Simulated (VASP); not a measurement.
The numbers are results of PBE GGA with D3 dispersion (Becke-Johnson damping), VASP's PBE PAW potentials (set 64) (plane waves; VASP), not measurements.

Input for VASP

### INCAR
```
ALGO = Normal
DIPOL = 0.5 0.5 0.5
EDIFF = 1E-6
ENCUT = 350
GGA = PE
IDIPOL = 3
ISMEAR = 1
IVDW = 12
LASPH = .True.
LCHARG = .False.
LDIPOL = .True.
LMAXMIX = 6
LORBIT = 11
LREAL = Auto
LVHAR = .True.
LWAVE = .False.
NELM = 100
NELMIN = 4
PREC = Normal
SIGMA = 0.1
SYMPREC = 1E-4
SYSTEM = Ir slab of MoTe2/Ir
```

File KPOINTS:
```
Automatic mesh
0
Gamma
4 4 1
0 0 0
```

**POSCAR**
```
Ir slab of MoTe2/Ir
1
    7.0400000000     0.0000000000     0.0000000000
   -3.5200000000     6.0968190000     0.0000000000
    0.0000000000     0.0000000000    21.6510750000
Ir
28
Direct
  0.0000000000   1.0000000000   0.3464981307
  0.2380950000   0.0476190000   0.4486015954
  0.1904760000   0.2380950000   0.5513984046
  1.0000000000   0.0000000000   0.6535018693
  0.1428570000   0.4285710000   0.3464981307
  0.3809520000   0.4761900000   0.4486015954
  0.3333330000   0.6666670000   0.5513984046
  0.1428570000   0.4285710000   0.6535018693
  0.2857140000   0.8571430000   0.3464981307
  0.5238100000   0.9047620000   0.4486015954
  0.4761900000   0.0952380000   0.5513984046
  0.2857140000   0.8571430000   0.6535018693
  0.4285710000   0.2857140000   0.3464981307
  0.6666670000   0.3333330000   0.4486015954
  0.6190480000   0.5238100000   0.5513984046
  0.4285710000   0.2857140000   0.6535018693
  0.5714290000   0.7142860000   0.3464981307
  0.8095240000   0.7619050000   0.4486015954
  0.7619050000   0.9523810000   0.5513984046
  0.5714290000   0.7142860000   0.6535018693
  0.7142860000   0.1428570000   0.3464981307
  0.9523810000   0.1904760000   0.4486015954
  0.9047620000   0.3809520000   0.5513984046
  0.7142860000   0.1428570000   0.6535018693
  0.8571430000   0.5714290000   0.3464981307
  0.0952380000   0.6190480000   0.4486015954
  0.0476190000   0.8095240000   0.5513984046
  0.8571430000   0.5714290000   0.6535018693
```

POTCAR, in this order: Ir (PBE.64 set). Program: vasp_std. Read from the step before: WAVECAR.

The run wrote:

### OUTCAR
```
 ion  position               nearest neighbor table
   1  0.000  0.000  0.346-   9 2.66  21 2.66  17 2.66  13 2.66   5 2.66  25 2.66   2 2.69  22 2.69
                            18 2.69
   2  0.238  0.048  0.449-  22 2.66  18 2.66  26 2.66   6 2.66  14 2.66  10 2.66   1 2.69   9 2.69
                            13 2.69  11 2.70   3 2.70  27 2.70
   3  0.190  0.238  0.551-  23 2.66  11 2.66  19 2.66  27 2.66  15 2.66   7 2.66  16 2.69   8 2.69
                             4 2.69  22 2.70   2 2.70   6 2.70
   4  0.000  0.000  0.654-  12 2.66  24 2.66  20 2.66  16 2.66   8 2.66  28 2.66  19 2.69  27 2.69
                             3 2.69
   5  0.143  0.429  0.346-  13 2.66  21 2.66   1 2.66  25 2.66  17 2.66   9 2.66   6 2.69  22 2.69
                            26 2.69
   6  0.381  0.476  0.449-  22 2.66   2 2.66  26 2.66  10 2.66  14 2.66  18 2.66   5 2.69  13 2.69
                            17 2.69   3 2.70  15 2.70   7 2.70
   7  0.333  0.667  0.551-  27 2.66  11 2.66  23 2.66  19 2.66  15 2.66   3 2.66  12 2.69   8 2.69
                            20 2.69  26 2.70  10 2.70   6 2.70
   8  0.143  0.429  0.654-  16 2.66  24 2.66   4 2.66  28 2.66  20 2.66  12 2.66  23 2.69   3 2.69
                             7 2.69
   9  0.286  0.857  0.346-   1 2.66  25 2.66  13 2.66  21 2.66  17 2.66   5 2.66   2 2.69  26 2.69
                            10 2.69
  10  0.524  0.905  0.449-  18 2.66  22 2.66  14 2.66  26 2.66   6 2.66   2 2.66  17 2.69  21 2.69
                             9 2.69  19 2.70   7 2.70  11 2.70
  11  0.476  0.095  0.551-   3 2.66  27 2.66   7 2.66  23 2.66  15 2.66  19 2.66  16 2.69  12 2.69
                            24 2.69   2 2.70  14 2.70  10 2.70
  12  0.286  0.857  0.654-   4 2.66  28 2.66  16 2.66  24 2.66  20 2.66   8 2.66  27 2.69   7 2.69
                            11 2.69
...
```

**OSZICAR**
```
       N       E                     dE             d eps       ncg     rms          rms(c)
DAV:   1    -0.234867562144E+03   -0.23487E+03   -0.73383E-03  2272   0.477E-01    0.548E-01
DAV:   2    -0.234915596056E+03   -0.48034E-01   -0.16628E-01  2280   0.220E+00    0.215E+00
DAV:   3    -0.234863408939E+03    0.52187E-01   -0.91349E-02  2304   0.177E+00    0.676E-02
DAV:   4    -0.234863637899E+03   -0.22896E-03   -0.26524E-03  1507   0.126E-01    0.248E-02
DAV:   5    -0.234863642658E+03   -0.47588E-05   -0.10077E-04  1720   0.363E-02    0.175E-02
DAV:   6    -0.234863643828E+03   -0.11696E-05   -0.39267E-06  1225   0.611E-03    0.167E-02
DAV:   7    -0.234863646827E+03   -0.29994E-05   -0.76494E-07   816   0.397E-03    0.683E-03
DAV:   8    -0.234863649652E+03   -0.28246E-05   -0.84982E-07   738   0.317E-03    0.242E-03
DAV:   9    -0.234863650354E+03   -0.70264E-06   -0.23845E-07   691   0.167E-03
   1 F= -.25063611E+03 E0= -.25063877E+03  d E =0.799644E-02
```

**OUTCAR**
```
------------------------ aborting loop because EDIFF is reached ----------------------------------------
 Edisp (eV)  -15.77246
  FORCE on cell =-STRESS in cart. coord.  units (eV):
  Direction    XX          YY          ZZ          XY          YZ          ZX
  --------------------------------------------------------------------------------------
  Total      21.55297    21.55297    -0.93102     0.00000     0.00000     0.00000
  in kB      37.15885    37.15886    -1.60515     0.00000     0.00000     0.00000
  external pressure =       24.24 kB  Pullay stress =        0.00 kB
  volume of cell :      929.30
      direct lattice vectors                 reciprocal lattice vectors
     7.040000000  0.000000000  0.000000000     0.142045455  0.082009979  0.000000000
    -3.520000000  6.096819000  0.000000000     0.000000000  0.164019959  0.000000000
     0.000000000  0.000000000 21.651075000     0.000000000  0.000000000  0.046187083
 POSITION                                       TOTAL-FORCE (eV/Angst)
 -----------------------------------------------------------------------------------
      0.00000      0.00000      7.50206         0.000000      0.000000     -0.010323
      1.50857      0.29032      9.71271         0.000000      0.000000      0.023126
      0.50286      1.45162     11.93837        -0.000000      0.000000     -0.023126
      0.00000      0.00000     14.14902         0.000000     -0.000000      0.010323
     -0.50286      2.61292      7.50206         0.000000      0.000000     -0.010323
      1.00571      2.90324      9.71271         0.000000      0.000000      0.023126
     -0.00000      4.06455     11.93837        -0.000000      0.000000     -0.023126
     -0.50286      2.61292     14.14902        -0.000000     -0.000000      0.010323
     -1.00572      5.22585      7.50206         0.000000      0.000000     -0.010323
      0.50286      5.51617      9.71271         0.000000     -0.000000      0.023126
      3.01714      0.58065     11.93837        -0.000000      0.000000     -0.023126
     -1.00572      5.22585     14.14902         0.000000     -0.000000      0.010323
      2.01143      1.74195      7.50206         0.000000      0.000000     -0.010323
      3.52000      2.03227      9.71271         0.000000     -0.000000      0.023126
      2.51429      3.19357     11.93837        -0.000000     -0.000000     -0.023126
      2.01143      1.74195     14.14902        -0.000000     -0.000000      0.010323
      1.50857      4.35487      7.50206         0.000000     -0.000000     -0.010323
      3.01714      4.64520      9.71271         0.000000     -0.000000      0.023126
      2.01143      5.80649     11.93837        -0.000000      0.000000     -0.023126
      1.50857      4.35487     14.14902         0.000000     -0.000000      0.010323
      4.52572      0.87097      7.50206        -0.000000     -0.000000     -0.010323
      6.03429      1.16130      9.71271         0.000000     -0.000000      0.023126
      5.02857      2.32260     11.93837        -0.000000      0.000000     -0.023126
      4.52572      0.87097     14.14902         0.000000     -0.000000      0.010323
      4.02286      3.48390      7.50206         0.000000     -0.000000     -0.010323
     -1.50857      3.77422      9.71271         0.000000     -0.000000      0.023126
     -2.51429      4.93552     11.93837        -0.000000      0.000000     -0.023126
      4.02286      3.48390     14.14902         0.000000      0.000000      0.010323
 -----------------------------------------------------------------------------------
    total drift:                                0.000000     -0.000000     -0.000000
  FREE ENERGIE OF THE ION-ELECTRON SYSTEM (eV)
  ---------------------------------------------------
  free  energy   TOTEN  =      -250.6361087232 eV

  energy  without entropy=     -250.6441051609  energy(sigma->0) =     -250.63877420

 total charge

# of ion       s       p       d       tot
------------------------------------------
    1        0.696   0.636   6.949   8.281
    2        0.693   0.788   7.026   8.506
    3        0.693   0.788   7.026   8.506
    4        0.696   0.636   6.949   8.281
    5        0.696   0.636   6.949   8.281
    6        0.693   0.788   7.026   8.506
    7        0.693   0.788   7.026   8.506
    8        0.696   0.636   6.949   8.281
    9        0.696   0.636   6.949   8.281
   10        0.693   0.788   7.026   8.506
   11        0.693   0.788   7.026   8.506
   12        0.696   0.636   6.949   8.281
   13        0.696   0.636   6.949   8.281
   14        0.693   0.788   7.026   8.506
   15        0.693   0.788   7.026   8.506
   16        0.696   0.636   6.949   8.281
   17        0.696   0.636   6.949   8.281
   18        0.693   0.788   7.026   8.506
   19        0.693   0.788   7.026   8.506
   20        0.696   0.636   6.949   8.281
   21        0.696   0.636   6.949   8.281
   22        0.693   0.788   7.026   8.506
   23        0.693   0.788   7.026   8.506
   24        0.696   0.636   6.949   8.281
   25        0.696   0.636   6.949   8.281
   26        0.693   0.788   7.026   8.506
   27        0.693   0.788   7.026   8.506
   28        0.696   0.636   6.949   8.281
--------------------------------------------------
tot         19.445  19.937 195.645 235.027
```
(Selected blocks of OUTCAR.)

**OUTCAR**
```
 val. band max:        1.2506456316   @ k =   0.2500   0.0000   0.0000

 cond. band min:       1.3366841336   @ k =   0.0000   0.0000   0.0000


 Fermi energy:         1.3087083798

 k-point     1 :       0.0000    0.0000    0.0000
  band No.  band energies     occupation
      1      -9.6576      2.00000
      2      -8.2024      2.00000
      3      -7.0107      2.00000
      4      -6.9723      2.00000
      5      -6.1994      2.00000
      6      -6.1994      2.00000
      7      -6.1993      2.00000
      8      -6.1993      2.00000
      9      -6.1992      2.00000
     10      -6.1992      2.00000
     11      -5.8984      2.00000
     12      -5.8984      2.00000
     13      -5.8984      2.00000
     14      -5.8984      2.00000
     15      -5.8983      2.00000
     16      -5.8983      2.00000
     17      -5.3616      2.00000
     18      -5.3616      2.00000
     19      -5.3616      2.00000
     20      -5.3615      2.00000
     21      -5.3615      2.00000
     22      -5.3615      2.00000
     23      -5.2000      2.00000
     24      -5.2000      2.00000
     25      -5.2000      2.00000
     26      -5.1999      2.00000
     27      -5.1999      2.00000
     28      -5.1999      2.00000
     29      -4.5899      2.00000
     30      -4.5899      2.00000
     31      -4.5899      2.00000
     32      -4.5899      2.00000
     33      -4.5899      2.00000
     34      -4.5899      2.00000
     35      -4.2137      2.00000
     36      -4.2137      2.00000
     37      -4.2137      2.00000
     38      -4.2137      2.00000
     39      -4.2137      2.00000
     40      -4.2136      2.00000
     41      -3.6139      2.00000
     42      -3.6139      2.00000
     43      -3.6139      2.00000
     44      -3.6139      2.00000
     45      -3.6139      2.00000
     46      -3.6139      2.00000
     47      -3.1953      2.00000
     48      -3.1440      2.00000
     49      -3.1440      2.00000
     50      -3.1440      2.00000
     51      -3.1440      2.00000
...
```

Unless said otherwise, spin-orbit coupling is left out, though it shifts the bands of the heavy elements here.

The cell is a thin slab with vacuum, built from Ir (fcc) and compressed in plane to fit a MoTe2 layer, hence the large in-plane stress. It is a metal: the band edges printed in OUTCAR are only the levels nearest the Fermi energy on the 4 × 4 × 1 mesh, not a gap.
